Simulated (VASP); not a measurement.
Computed with PBE GGA, VASP's PBE PAW potentials (set 64) (plane waves; VASP).

VASP ran on this input.

### INCAR
```
SYSTEM=La2O3
PREC=Accurate; ENCUT=620; LREAL=.FALSE.
LASPH=.TRUE.
EDIFF=1E-6; NELM=100; ALGO=Normal
LMAXMIX=6
ISMEAR=0; SIGMA=0.05
GGA=PE
IBRION=2; NSW=40; ISIF=3
EDIFFG=-0.02; PSTRESS=300
LWAVE=.FALSE.; LCHARG=.FALSE.
```

File KPOINTS:
```
Automatic mesh
0
Gamma
7 7 4
0 0 0
```

POSCAR:
```
La2O3
1
    1.9136767728    -3.3145838495     0.0000000000
    1.9136767728     3.3145838495    -0.0000000000
   -0.0000000000    -0.0000000000     5.3902580961
La O
2 3
Direct
  0.3333330000   0.6666670000   0.2310043388
  0.6666670000   0.3333330000   0.7689956612
  0.0000000000   0.0000000000   0.0000000000
  0.3333330000   0.6666670000   0.6581782149
  0.6666670000   0.3333330000   0.3418217851
```

POTCAR, in this order: La O (PBE.64 set). Program: vasp_std.

Task: Estimate the energy per atom (σ→0), without the PV term.

Result: 
```json
{
 "energy per atom (σ→0)": "-8128 meV/atom"
}
```

OSZICAR:
```
...
DAV:  10    -0.406381061538E+02   -0.18605E-02   -0.25923E-02  2288   0.132E+00    0.158E-01
DAV:  11    -0.406386050182E+02   -0.49886E-03   -0.58161E-03  2496   0.663E-01    0.973E-02
DAV:  12    -0.406386537132E+02   -0.48695E-04   -0.13459E-03  2288   0.277E-01    0.361E-02
DAV:  13    -0.406387170105E+02   -0.63297E-04   -0.48366E-04  2328   0.167E-01    0.220E-02
DAV:  14    -0.406387192687E+02   -0.22582E-05   -0.56795E-05  2408   0.820E-02    0.996E-03
DAV:  15    -0.406387190871E+02    0.18162E-06   -0.15432E-05  2176   0.301E-02    0.130E-03
DAV:  16    -0.406387191007E+02   -0.13593E-07   -0.10022E-06  1360   0.136E-02
   1 F= -.27834655E+02 E0= -.27834655E+02  d E =-.278347E+02
```

The compound is La2O3 in the a-type structure. It was relaxed first under an external pressure of 30 GPa. With PSTRESS set, F and E0 in the last line of OSZICAR include the PV term (an enthalpy), while the DAV lines give the energy without it.
